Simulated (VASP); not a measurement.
# ZrSnSeS3 in VASP: single point with LDA

Aim: the single point of ZrSnSeS3 with LDA.

Program: VASP 6.6.1. These are calculated values, not measurements. Logs are shortened: lines on timing, memory, paths and dates and some standing lists are left out, and cuts for length are marked.

### Step 1. The cell of the first run

The cell holds a slab with vacuum, 6 atoms: a = 3.642 Å, b = 3.642 Å, c = 42.100 Å, α = 90.00°, β = 90.00°, γ = 120.00°.

### Step 2. Single point, LDA

INCAR

```
PREC = Accurate
ENCUT = 520
EDIFF = 1E-6
ISMEAR = 0
SIGMA = 0.01
LREAL = False
LASPH = True
NELM = 100
ALGO = Normal
ISIF = 2
LWAVE = False
LCHARG = False
LDIPOL = True
IDIPOL = 3
DIPOL = 0.5 0.5 0.500
GGA = CA
NBANDS = 34
LUSENCCL = False
```

KPOINTS

```
regular mesh
0
Gamma
  6 6 1
```

POSCAR

```
ZrSnSeS3
1.0
    3.6422262286      0.0000000000      0.0000000000
   -1.8211131143      3.1542604403      0.0000000000
    0.0000000000      0.0000000000     42.1000000000
Sn S Zr Se
1 3 1 1
Direct
    0.0000000000      0.0000000000      0.4222646323
    0.3333333333      0.6666666667      0.4570163180
    0.6666666667      0.3333333333      0.3876111924
    0.6666666667      0.3333333333      0.6123888076
    0.0000000000      0.0000000000      0.5793539607
    0.3333333333      0.6666666667      0.5407102589
```

Potentials or basis: VASP PAW LDA potentials, release 64 (Sn_d, S, Zr_sv, Se).

Run with:

```
> cat potpaw_LDA.64/Sn_d/POTCAR potpaw_LDA.64/S/POTCAR potpaw_LDA.64/Zr_sv/POTCAR potpaw_LDA.64/Se/POTCAR > POTCAR
> mpirun -np 1 vasp_std > vasp.out
```

OUTCAR:

```text
PREC = Accurate
   ENCUT = 520
   EDIFF = 1E-6
   ISMEAR = 0
   LREAL = False
   LASPH = True
   NELM = 100
   ISIF = 2
   GGA = CA

 ion  position               nearest neighbor table
   1  0.000  0.000  0.422-   3 2.56   3 2.56   3 2.56   2 2.56   2 2.56   2 2.56
   2  0.333  0.667  0.457-   1 2.56   1 2.56   1 2.56
   3  0.667  0.333  0.388-   1 2.56   1 2.56   1 2.56
   4  0.667  0.333  0.612-   5 2.52   5 2.52   5 2.52
   5  0.000  0.000  0.579-   4 2.52   4 2.52   4 2.52   6 2.66   6 2.66   6 2.66
   6  0.333  0.667  0.541-   5 2.66   5 2.66   5 2.66

  LATTYP: Found a hexagonal cell.
 ALAT       =     3.6422262286
 C/A-ratio  =    11.5588646497

  Lattice vectors:

 A1 = (   3.6422262286,   0.0000000000,   0.0000000000)
 A2 = (  -1.8211131143,   3.1542604403,   0.0000000000)
 A3 = (   0.0000000000,   0.0000000000,  42.1000000000)

Analysis of symmetry for initial positions (statically):
=====================================================================
 Subroutine PRICEL returns:
 Original cell was already a primitive cell.

 Routine SETGRP: Setting up the symmetry group for a
 hexagonal supercell.

 Subroutine GETGRP returns: Found  6 space group operations
 (whereof  6 operations were pure point group operations)
 out of a pool of 24 trial point group operations.

The static configuration has the point symmetry C_3v.

Analysis of symmetry for dynamics (positions and initial velocities):
=====================================================================
 Subroutine PRICEL returns:
 Original cell was already a primitive cell.

 Routine SETGRP: Setting up the symmetry group for a
 hexagonal supercell.

 Subroutine GETGRP returns: Found  6 space group operations
 (whereof  6 operations were pure point group operations)
 out of a pool of 24 trial point group operations.

The dynamic configuration has the point symmetry C_3v.

 Subroutine INISYM returns: Found  6 space group operations
 (whereof  6 operations are pure point group operations),
 and found     1 'primitive' translations

----------------------------------------------------------------------------------------

                                     Primitive cell

  volume of cell :     483.6671

  direct lattice vectors                    reciprocal lattice vectors
     3.642226229  0.000000000  0.000000000     0.274557355  0.158515763 -0.000000000
    -1.821113114  3.154260440  0.000000000     0.000000000  0.317031526  0.000000000
     0.000000000  0.000000000 42.100000000     0.000000000 -0.000000000  0.023752969

  length of vectors
     3.642226229  3.642226229 42.100000000     0.317031526  0.317031526  0.023752969

  position of ions in fractional coordinates (direct lattice)
     0.000000000  0.000000000  0.422264632
     0.333333333  0.666666667  0.457016318
     0.666666667  0.333333333  0.387611192
     0.666666667  0.333333333  0.612388808
     0.000000000  0.000000000  0.579353961
     0.333333333  0.666666667  0.540710259

  ion indices of the primitive-cell ions
   primitive index   ion index
                 1           1
                 2           2
                 3           3
                 4           4
                 5           5
                 6           6

----------------------------------------------------------------------------------------

 KPOINTS: regular mesh

Automatic generation of k-mesh.
 Grid dimensions read from file:
 generate k-points for:    6    6    1

 Generating k-lattice:

  Cartesian coordinates                     Fractional coordinates (reciprocal lattice)
     0.045759559  0.026419294 -0.000000000     0.166666667  0.000000000  0.000000000
     0.000000000  0.052838588  0.000000000     0.000000000  0.166666667  0.000000000
     0.000000000 -0.000000000  0.023752969     0.000000000  0.000000000  1.000000000

  Length of vectors
     0.052838588  0.052838588  0.023752969

  Shift w.r.t. Gamma in fractional coordinates (k-lattice)
     0.000000000  0.000000000  0.000000000

 Subroutine IBZKPT returns following result:
 ===========================================

 Found      7 irreducible k-points:

 Following reciprocal coordinates:
            Coordinates               Weight
  0.000000  0.000000  0.000000      1.000000
  0.166667  0.000000  0.000000      6.000000
  0.333333  0.000000  0.000000      6.000000
  0.500000  0.000000  0.000000      3.000000
  0.166667  0.166667  0.000000      6.000000
  0.333333  0.166667  0.000000     12.000000
  0.333333  0.333333  0.000000      2.000000
   k-points           NKPTS =      7   k-points in BZ     NKDIM =      7   number of bands    NBANDS=     34
   number of dos      NEDOS =    301   number of ions     NIONS =      6
   total plane-waves  NPLWV = 250880
   dimension x,y,z NGX =    28 NGY =   28 NGZ =  320
   dimension x,y,z NGXF=    56 NGYF=   56 NGZF=  640
   ions per type =               1   3   1   1
   NGX,Y,Z   is equivalent  to a cutoff of  12.78, 12.78, 12.64 a.u.
   NGXF,Y,Z  is equivalent  to a cutoff of  25.56, 25.56, 25.27 a.u.
 SYSTEM =  unknown system
   PREC   = accura    normal or accurate (medium, high low for compatibility)
   ISTART =      0    job   : 0-new  1-cont  2-samecut
   ICHARG =      2    charge: 1-file 2-atom 10-const
   ISPIN  =      1    spin polarized calculation?
   LNONCOLLINEAR =      F non collinear calculations
   LSORBIT =      F    spin-orbit coupling
   LASPH  =      T    aspherical Exc in radial PAW
   ENCUT  =  520.0 eV  38.22 Ry    6.18 a.u.   6.77  6.77 78.28*2*pi/ulx,y,z
   NELM   =    100;   NELMIN=  2; NELMDL= -5     # of ELM steps
   EDIFF  = 0.1E-05   stopping-criterion for ELM
   LREAL  =      F    real-space projection
   EDIFFG = 0.1E-04   stopping-criterion for IOM
   NSW    =      0    number of steps for IOM
   IBRION =     -1    ionic relax: 0-MD 1-quasi-New 2-CG
   NFREE  =      0    steps in history (QN), initial steepest desc. (CG)
   ISIF   =      2    stress and relaxation
   ISYM   =      2    0-nonsym 1-usesym 2-fastsym
   POTIM  = 0.5000    time-step for ionic-motion
   TEBEG  =    0.0;   TEEND  =   0.0 temperature during run
   PSTRESS=    0.0 pullay stress
   NELECT =      50.0000    total number of electrons
   NUPDOWN=      -1.0000    fix difference up-down
   EMIN   =  10.00;   EMAX   =-10.00  energy-range for DOS
   EFERMI =   0.00;   METHOD = LEGACY
   ISMEAR =     0;   SIGMA  =   0.01  broadening in eV -4-tet -1-fermi 0-gaus
   EFERMI_NEDOS =   21; number of points for ismear=-14 and -15
   IALGO  =     38    algorithm
   IMIX   =      4    mixing-type and parameters
     AMIX     =   0.40;   BMIX     =  1.00
     AMIX_MAG =   1.60;   BMIX_MAG =  1.00
  volume/ion in A,a.u.               =      80.61       543.99
  Fermi-wavevector in a.u.,A,eV,Ry     =   0.768333  1.451938  8.031997  0.590335
  Thomas-Fermi vector in A             =   1.869083
   LORBIT       =      0    0 simple, 1 ext, 2 COOP (PROOUT), +10 PAW based schemes
   GGA     = CA    functional components
   LHFCALC =     F    Hartree Fock is set to
   AEXX    =    0.0000 exact exchange contribution
   IVDW    =     0    specifies the selected vdW correction
   LEPSILON=     F    determine dielectric tensor
   LRPA    =     F    only Hartree local field effects (RPA)
 non-spin polarized calculation
 Gauss-broadening in eV      SIGMA  =   0.01
  energy-cutoff  :      520.00
  volume of cell :      483.67
 maximum number of plane-waves:     13054
 NGX is ok and might be reduce to    28
   NGX = 13   NGY = 13   NGZ =157

 dipolmoment           0.000000      0.000000     -0.007677 electrons x Angstroem

 number of electron      50.0000007 magnetization

 dipolmoment           0.000000      0.000000      0.003230 electrons x Angstroem

 Free energy of the ion-electron system (eV)
  ---------------------------------------------------
  ext. energy  EPLUGINS =         0.00000000
  ---------------------------------------------------
  free energy    TOTEN  =       -37.34731583 eV

  energy without entropy =      -37.34731583  energy(sigma->0) =      -37.34731583

 E-fermi :  -2.6233     XC(G=0):  -3.1269

 val. band max:       -2.6967109411   @ k =   0.0000   0.0000   0.0000
 cond. band min:      -2.3707359580   @ k =   0.5000   0.0000   0.0000
 fundamental gap:      0.3259749832
 Fermi energy:        -2.6232568184

 k-point     1 :       0.0000    0.0000    0.0000
  band No.  band energies     occupation
      1     -51.6012      2.00000
      2     -29.8612      2.00000
      3     -29.6923      2.00000
      4     -29.6923      2.00000
      5     -24.5446      2.00000
      6     -24.5446      2.00000
[... 26 lines left out ...]
     33       2.1636      0.00000
     34       2.1860      0.00000

 k-point     2 :       0.1667    0.0000    0.0000
  band No.  band energies     occupation
      1     -51.5956      2.00000
      2     -29.8442      2.00000
      3     -29.7676      2.00000
      4     -29.7083      2.00000
      5     -24.5633      2.00000
      6     -24.5295      2.00000
[... 26 lines left out ...]
     33       2.0198      0.00000
     34       2.1627      0.00000

 k-point     3 :       0.3333    0.0000    0.0000
  band No.  band energies     occupation
      1     -51.5844      2.00000
      2     -29.9159      2.00000
      3     -29.8082      2.00000
      4     -29.7402      2.00000
      5     -24.6063      2.00000
      6     -24.5125      2.00000
[... 26 lines left out ...]
     33       2.4598      0.00000
     34       2.7923      0.00000

 k-point     4 :       0.5000    0.0000    0.0000
  band No.  band energies     occupation
      1     -51.5788      2.00000
      2     -29.9874      2.00000
      3     -29.7907      2.00000
      4     -29.7561      2.00000
      5     -24.6288      2.00000
      6     -24.5104      2.00000
[... 26 lines left out ...]
     33       2.4744      0.00000
     34       2.9339      0.00000

 k-point     5 :       0.1667    0.1667    0.0000
  band No.  band energies     occupation
      1     -51.5872      2.00000
      2     -29.8645      2.00000
      3     -29.8182      2.00000
      4     -29.7465      2.00000
      5     -24.5844      2.00000
      6     -24.5256      2.00000
[... 26 lines left out ...]
     33       2.2630      0.00000
     34       2.6111      0.00000

 k-point     6 :       0.3333    0.1667    0.0000
  band No.  band energies     occupation
      1     -51.5788      2.00000
      2     -29.9489      2.00000
      3     -29.7983      2.00000
      4     -29.7888      2.00000
      5     -24.6055      2.00000
      6     -24.5287      2.00000
[... 26 lines left out ...]
     33       2.6889      0.00000
     34       3.1235      0.00000

 k-point     7 :       0.3333    0.3333    0.0000
  band No.  band energies     occupation
      1     -51.5760      2.00000
      2     -29.9007      2.00000
      3     -29.8890      2.00000
      4     -29.7829      2.00000
      5     -24.5698      2.00000
      6     -24.5695      2.00000
[... 26 lines left out ...]
     33       2.4846      0.00000
     34       3.6838      0.00000

------------------------ aborting loop because EDIFF is reached ----------------------------------------

 vacuum level on the upper side and lower side of the slab       (xc-potential included)        -0.084        -0.148

  FORCE on cell =-STRESS in cart. coord.  units (eV):
  Direction    XX          YY          ZZ          XY          YZ          ZX
  --------------------------------------------------------------------------------------
  -------------------------------------------------------------------------------------
  Total        0.0410251      0.0410251      0.0350778      0.0000000      0.0000000      0.0000000
  in kB        0.1358983      0.1358983      0.1161973      0.0000000      0.0000000      0.0000000
  external PRESSURE =       0.1293313 kB  Pullay stress =       0.0000000 kB

 VOLUME and BASIS-vectors are now :
 -----------------------------------------------------------------------------
  energy-cutoff  :      520.00
  volume of cell :      483.67
      direct lattice vectors                 reciprocal lattice vectors
     3.642226229  0.000000000  0.000000000     0.274557355  0.158515763 -0.000000000
    -1.821113114  3.154260440  0.000000000     0.000000000  0.317031526  0.000000000
     0.000000000  0.000000000 42.100000000     0.000000000 -0.000000000  0.023752969

 POSITION                                       TOTAL-FORCE (eV/Angst)
 -----------------------------------------------------------------------------------
      0.00000      0.00000     17.77734         0.000000      0.000000      0.001142
     -0.00000      2.10284     19.24039         0.000000     -0.000000     -0.000672
      1.82111      1.05142     16.31843         0.000000     -0.000000      0.000001
      1.82111      1.05142     25.78157        -0.000000      0.000000      0.018768
      0.00000      0.00000     24.39080        -0.000000     -0.000000      0.014991
     -0.00000      2.10284     22.76390        -0.000000      0.000000     -0.034230
 -----------------------------------------------------------------------------------
    total drift:                               -0.000000      0.000000     -0.000228

  FREE ENERGIE OF THE ION-ELECTRON SYSTEM (eV)
  ---------------------------------------------------
  free  energy   TOTEN  =       -37.3473158341 eV

  energy  without entropy=      -37.3473158341  energy(sigma->0) =      -37.34731583

 vacuum level on the upper side and lower side of the slab         3.057         2.993
```

Run time: 29 s. Hardware: 1 × NVIDIA H100 80GB with 1 thread of AMD EPYC 7R13 (Zen 3), shared host; peak memory 1.6 GiB.

What came out:

```yaml
Free_energy: -37.3473 eV
Largest_force: 0.034 eV/Å
Band_gap_on_the_k_mesh: 0.33 eV (least direct gap 1.13 eV)
```

Forces on the atoms (eV/Å):
```
Sn   0.000  0.000  0.001
S    0.000  0.000 -0.001
S    0.000  0.000  0.000
S    0.000  0.000  0.019
Zr   0.000  0.000  0.015
Se   0.000  0.000 -0.034
```

Levels at points of the mesh, in eV from the valence-band top:
| k point | band 21 | band 22 | band 23 | band 24 | band 25 | band 26 | band 27 | band 28 | band 29 | band 30 |
| --- | --- | --- | --- | --- | --- | --- | --- | --- | --- | --- |
| (0.00, 0.00, 0.00) | -1.23 | -1.23 | -1.17 | 0.00 | 0.00 | 1.13 | 1.13 | 1.30 | 1.97 | 2.54 |
| (0.50, 0.00, 0.00) | -2.84 | -1.88 | -1.40 | -1.35 | -1.06 | 0.33 | 0.49 | 2.93 | 3.29 | 3.52 |

Caveat: spin-orbit coupling is left out, which moves the levels of the heavy elements.
